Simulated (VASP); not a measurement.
OSZICAR of a VASP run on MoSe₂:

**OSZICAR**
```
       N       E                     dE             d eps       ncg     rms          rms(c)
DAV:   1    -0.398766442956E+02   -0.39877E+02   -0.22688E-03  1186   0.443E-01    0.286E-03
DAV:   2    -0.398766442870E+02    0.85283E-08   -0.11240E-06   944   0.761E-03    0.136E-03
DAV:   3    -0.398766442997E+02   -0.12697E-07   -0.22331E-07   666   0.254E-03    0.797E-04
DAV:   4    -0.398766442361E+02    0.63666E-07   -0.45052E-08   652   0.124E-03
   1 F= -.42346715E+02 E0= -.42346715E+02  d E =-.427159E-27
```

### Question
Which electronic solver shows in the log?

### Answer
It is blocked Davidson (ALGO = Normal, or the opening steps of other solvers). The INCAR had ALGO = Normal.

### Question
Can the final energy be trusted as converged?

### Answer
Self-consistency was reached. It stopped with EDIFF = 1E-6, NELM = 100 and at least four steps asked for by NELMIN = 4 (PBE GGA with D3 dispersion (Becke-Johnson damping), plane waves, VASP's PBE PAW potentials (set 64)).

The cell is a bilayer (two MoSe2 layers, six atoms) with vacuum, built from MoSe2 (2H layered).
